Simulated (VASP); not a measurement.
# K3SeF (Pm-3m) in VASP: single point with PBEsol

Aim: the single point of K3SeF with PBEsol.

All numbers are computed with VASP 6.6.1; they aren't measurements. Logs are shortened: lines on timing, memory, paths and dates and some standing lists are left out, and cuts for length are marked.

## Step 1: The cell of the first run

Symmetry: Pm-3m, No. 221, cubic system. Conventional cell: a = 6.384 Å, b = 6.384 Å, c = 6.384 Å, α = 90.00°, β = 90.00°, γ = 90.00°. Se (site symmetry m-3m) has 6 K at 3.19 Å within 4.2 Å. K (site symmetry 4/mmm) has 2 Se at 3.19 Å within 4.2 Å.

## Step 2: Single point, PBEsol

Contents of INCAR:

```
SYSTEM = K3SeF
PREC = Accurate
ENCUT = 520
EDIFF = 1E-7
ISMEAR = 0
SIGMA = 0.1
LREAL = .False.
LASPH = .True.
NELM = 60
ALGO = Normal
ISIF = 2
LWAVE = .False.
LCHARG = .False.
GGA = PS
NBANDS = 28
```

Contents of KPOINTS:

```
regular mesh
0
Gamma
  4 4 4
  0 0 0
```

Contents of POSCAR:

```
K3SeF
1.0
    6.3840000000      0.0000000000      0.0000000000
    0.0000000000      6.3840000000      0.0000000000
    0.0000000000      0.0000000000      6.3840000000
F Se K
1 1 3
Direct
    0.0000000000      0.0000000000      0.0000000000
    0.5000000000      0.5000000000      0.5000000000
    0.5000000000      0.5000000000      0.0000000000
    0.5000000000      0.0000000000      0.5000000000
    0.0000000000      0.5000000000      0.5000000000
```

Potentials or basis: VASP PAW PBE potentials, release 64 (F, Se, K_sv).

Command:

```
> cat potpaw_PBE.64/F/POTCAR potpaw_PBE.64/Se/POTCAR potpaw_PBE.64/K_sv/POTCAR > POTCAR
> mpirun -np 1 vasp_std > vasp.out
```

OUTCAR:

```text
SYSTEM = K3SeF
   PREC = Accurate
   ENCUT = 520
   EDIFF = 1E-7
   ISMEAR = 0
   LREAL = .False.
   LASPH = .True.
   NELM = 60
   ISIF = 2
   GGA = PS

 ion  position               nearest neighbor table
   1  0.000  0.000  0.000-
   2  0.500  0.500  0.500-   3 3.19   4 3.19   5 3.19   3 3.19   4 3.19   5 3.19
   3  0.500  0.500  0.000-   2 3.19   2 3.19
   4  0.500  0.000  0.500-   2 3.19   2 3.19
   5  0.000  0.500  0.500-   2 3.19   2 3.19

  LATTYP: Found a simple cubic cell.
 ALAT       =     6.3840000000

  Lattice vectors:

 A1 = (   6.3840000000,   0.0000000000,   0.0000000000)
 A2 = (   0.0000000000,   6.3840000000,   0.0000000000)
 A3 = (   0.0000000000,   0.0000000000,   6.3840000000)

Analysis of symmetry for initial positions (statically):
=====================================================================
 Subroutine PRICEL returns:
 Original cell was already a primitive cell.

 Routine SETGRP: Setting up the symmetry group for a
 simple cubic supercell.

 Subroutine GETGRP returns: Found 48 space group operations
 (whereof 48 operations were pure point group operations)
 out of a pool of 48 trial point group operations.

The static configuration has the point symmetry O_h .

Analysis of symmetry for dynamics (positions and initial velocities):
=====================================================================
 Subroutine PRICEL returns:
 Original cell was already a primitive cell.

 Routine SETGRP: Setting up the symmetry group for a
 simple cubic supercell.

 Subroutine GETGRP returns: Found 48 space group operations
 (whereof 48 operations were pure point group operations)
 out of a pool of 48 trial point group operations.

The dynamic configuration has the point symmetry O_h .

 Subroutine INISYM returns: Found 48 space group operations
 (whereof 48 operations are pure point group operations),
 and found     1 'primitive' translations

----------------------------------------------------------------------------------------

                                     Primitive cell

  volume of cell :     260.1828

  direct lattice vectors                    reciprocal lattice vectors
     6.384000000  0.000000000  0.000000000     0.156641604  0.000000000  0.000000000
     0.000000000  6.384000000  0.000000000     0.000000000  0.156641604  0.000000000
[... 76 lines left out ...]
   EDIFF  = 0.1E-06   stopping-criterion for ELM
   LREAL  =      F    real-space projection
   EDIFFG = 0.1E-05   stopping-criterion for IOM
   NSW    =      0    number of steps for IOM
   IBRION =     -1    ionic relax: 0-MD 1-quasi-New 2-CG
   NFREE  =      0    steps in history (QN), initial steepest desc. (CG)
   ISIF   =      2    stress and relaxation
   ISYM   =      2    0-nonsym 1-usesym 2-fastsym
   POTIM  = 0.5000    time-step for ionic-motion
   TEBEG  =    0.0;   TEEND  =   0.0 temperature during run
   PSTRESS=    0.0 pullay stress
   NELECT =      40.0000    total number of electrons
   NUPDOWN=      -1.0000    fix difference up-down
   EMIN   =  10.00;   EMAX   =-10.00  energy-range for DOS
   EFERMI =   0.00;   METHOD = LEGACY
   ISMEAR =     0;   SIGMA  =   0.10  broadening in eV -4-tet -1-fermi 0-gaus
   EFERMI_NEDOS =   21; number of points for ismear=-14 and -15
   IALGO  =     38    algorithm
   IMIX   =      4    mixing-type and parameters
     AMIX     =   0.40;   BMIX     =  1.00
     AMIX_MAG =   1.60;   BMIX_MAG =  1.00
  volume/ion in A,a.u.               =      52.04       351.16
  Fermi-wavevector in a.u.,A,eV,Ry     =   0.877005  1.657299 10.464749  0.769137
  Thomas-Fermi vector in A             =   1.996893
   LORBIT       =      0    0 simple, 1 ext, 2 COOP (PROOUT), +10 PAW based schemes
   GGA     = PS    functional components
   LHFCALC =     F    Hartree Fock is set to
   AEXX    =    0.0000 exact exchange contribution
   IVDW    =     0    specifies the selected vdW correction
   LEPSILON=     F    determine dielectric tensor
   LRPA    =     F    only Hartree local field effects (RPA)
 non-spin polarized calculation
 Gauss-broadening in eV      SIGMA  =   0.10
  energy-cutoff  :      520.00
  volume of cell :      260.18
 maximum number of plane-waves:      7088
 NGX is ok and might be reduce to    48
   NGX = 23   NGY = 23   NGZ = 23

 number of electron      39.9999979 magnetization

 Free energy of the ion-electron system (eV)
  ---------------------------------------------------
  ext. energy  EPLUGINS =         0.00000000
  ---------------------------------------------------
  free energy    TOTEN  =       -15.34460593 eV

  energy without entropy =      -15.34460593  energy(sigma->0) =      -15.34460593

 E-fermi :  -1.5815     XC(G=0):  -5.4542

 val. band max:       -2.1051639197   @ k =   0.0000   0.0000   0.0000
 cond. band min:      -0.1653608598   @ k =   0.0000   0.0000   0.0000
 fundamental gap:      1.9398030599
 Fermi energy:        -1.5815107606

 k-point     1 :       0.0000    0.0000    0.0000
  band No.  band energies     occupation
      1     -31.9539      2.00000
      2     -31.9464      2.00000
      3     -31.9464      2.00000
      4     -20.4328      2.00000
      5     -15.5713      2.00000
      6     -15.5713      2.00000
[... 299 lines left out ...]
     27       2.9206      0.00000
     28       4.1836      0.00000

------------------------ aborting loop because EDIFF is reached ----------------------------------------

  FORCE on cell =-STRESS in cart. coord.  units (eV):
  Direction    XX          YY          ZZ          XY          YZ          ZX
  --------------------------------------------------------------------------------------
  -------------------------------------------------------------------------------------
  Total       -1.9326719     -1.9326719     -1.9326719      0.0000000      0.0000000     -0.0000000
  in kB      -11.9011818    -11.9011818    -11.9011818      0.0000000      0.0000000     -0.0000000
  external PRESSURE =     -11.9011818 kB  Pullay stress =       0.0000000 kB

 VOLUME and BASIS-vectors are now :
 -----------------------------------------------------------------------------
  energy-cutoff  :      520.00
  volume of cell :      260.18
      direct lattice vectors                 reciprocal lattice vectors
     6.384000000  0.000000000  0.000000000     0.156641604  0.000000000  0.000000000
     0.000000000  6.384000000  0.000000000     0.000000000  0.156641604  0.000000000
     0.000000000  0.000000000  6.384000000     0.000000000  0.000000000  0.156641604

 POSITION                                       TOTAL-FORCE (eV/Angst)
 -----------------------------------------------------------------------------------
      0.00000      0.00000      0.00000         0.000000      0.000000      0.000000
      3.19200      3.19200      3.19200         0.000000      0.000000      0.000000
      3.19200      3.19200      0.00000         0.000000      0.000000      0.000000
      3.19200      0.00000      3.19200         0.000000      0.000000      0.000000
      0.00000      3.19200      3.19200         0.000000      0.000000      0.000000
 -----------------------------------------------------------------------------------
    total drift:                                0.000000      0.000000     -0.000000

  FREE ENERGIE OF THE ION-ELECTRON SYSTEM (eV)
  ---------------------------------------------------
  free  energy   TOTEN  =       -15.3446059288 eV

  energy  without entropy=      -15.3446059288  energy(sigma->0) =      -15.34460593
```

stdout:

```text
POSCAR found type information on POSCAR F SeK
 POSCAR found :  3 types and       5 ions
 scaLAPACK will be used
 -----------------------------------------------------------------------------
|                                                                             |
|                                                                             |
|     You enforced a specific xc type in the INCAR file but a different       |
|     I HOPE YOU KNOW WHAT YOU ARE DOING!                                     |
|                                                                             |
 -----------------------------------------------------------------------------

 LDA part: xc-table for (Slater+PW92), standard interpolation
 POSCAR, INCAR and KPOINTS ok, starting setup
 FFT: planning ... GRIDC
 FFT: planning ... GRID_SOFT
 FFT: planning ... GRID
 WAVECAR not read
 entering main loop
```

Run time: 58 s. Hardware: 1 thread of Intel Xeon Platinum 8559C (Emerald Rapids), shared host; peak memory 0.32 GiB.

What came out:

```yaml
Free_energy: -15.3446 eV
Pressure: -1.2 GPa
Band_gap_on_the_k_mesh: 1.94 eV, direct
```

Levels at points of the mesh, in eV from the valence-band top:
```tsv
k point	band 17	band 18	band 19	band 20	band 21	band 22	band 23	band 24
(0.00, 0.00, 0.00)	-0.18	0.00	0.00	0.00	1.94	4.44	4.44	4.94
(0.50, 0.00, 0.00)	-0.14	-0.14	-0.09	-0.09	3.01	3.41	4.99	4.99
(0.50, 0.50, 0.00)	-0.14	-0.13	-0.13	-0.12	3.86	4.19	4.21	4.21
(0.50, 0.50, 0.50)	-0.67	-0.16	-0.16	-0.16	4.49	4.49	4.49	4.74
```

Caveat: the PAW data sets were made with another functional, which shifts forces and pressure a little.
